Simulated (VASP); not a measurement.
A run of VASP 6.6.1 is set up as follows.

Contents of INCAR:

```
SYSTEM = BeCdO2
PREC = Normal
ENCUT = 520
EDIFF = 1E-4
ISMEAR = 0
SIGMA = 0.15
LREAL = Auto
LASPH = .TRUE.
NELM = 60
ALGO = Fast
ISIF = 3
LWAVE = .FALSE.
LCHARG = .FALSE.
GGA = PE
IBRION = 2
NSW = 24
EDIFFG = -0.08
```

The input KPOINTS:

```
regular mesh
0
G
  3 3 3
  0 0 0
```

The input POSCAR:

```
BeCdO2
1.0
    5.1500000000      0.0000000000      0.0000000000
   -2.5750000000      4.4600308300      0.0000000000
    0.0000000000      0.0000000000      6.1600000000
Be Cd O
3 3 6
Direct
    0.4700000000      0.0000000000      0.3333333300
    0.5300000000      0.5300000000      0.0000000000
    0.0000000000      0.4700000000      0.6666666700
    0.6200000000      0.6200000000      0.5000000000
    0.3800000000      0.0000000000      0.8333333300
    0.0000000000      0.3800000000      0.1666666700
    0.4135000000      0.2669000000      0.2142000000
    0.1466000000      0.7331000000      0.4524666700
    0.8534000000      0.5865000000      0.8808666700
    0.5865000000      0.8534000000      0.1191333300
    0.2669000000      0.4135000000      0.7858000000
    0.7331000000      0.1466000000      0.5475333300
```

Potentials or basis: VASP PAW PBE potentials, release 64 (Be, Cd, O).

Run with:

```sh
$ cat potpaw_PBE.64/Be/POTCAR potpaw_PBE.64/Cd/POTCAR potpaw_PBE.64/O/POTCAR > POTCAR
$ mpirun -np 4 vasp_std > vasp.out
```

Q: Predict the space group after relaxing (to 0.05 Å).

A: P3_121 (No. 152).

Q: Estimate the band gap on the k mesh.

A: 1.44 eV, direct.

Q: Predict the relaxed cell.

A: a = 5.075 Å, b = 5.075 Å, c = 5.743 Å, α = 90.00°, β = 90.00°, γ = 120.00°.

Forces on the atoms (eV/Å):
```
Be   0.013  0.000  0.000
Be  -0.006 -0.011  0.000
Be  -0.006  0.011  0.000
Cd   0.002  0.003  0.000
Cd  -0.004  0.000  0.000
Cd   0.002 -0.003  0.000
O    0.056 -0.022  0.029
O    0.056  0.022 -0.029
O   -0.048 -0.038  0.029
O   -0.009 -0.060 -0.029
O   -0.048  0.038 -0.029
O   -0.009  0.060  0.029
```

Caveat: the k mesh is coarse (spacing up to 0.47 Å⁻¹), so the values aren't converged; the relaxation stopped at a loose force limit of 0.08 eV/Å, so its end isn't a converged minimum. As with any semilocal functional, this PBE gap is likely too small.

Cost: the PBE cell relaxation behind this (12 atoms in its input) took 74 s of wall time on 4 MPI ranks of Intel Xeon Platinum 8488C (Sapphire Rapids). The host was shared with other jobs.
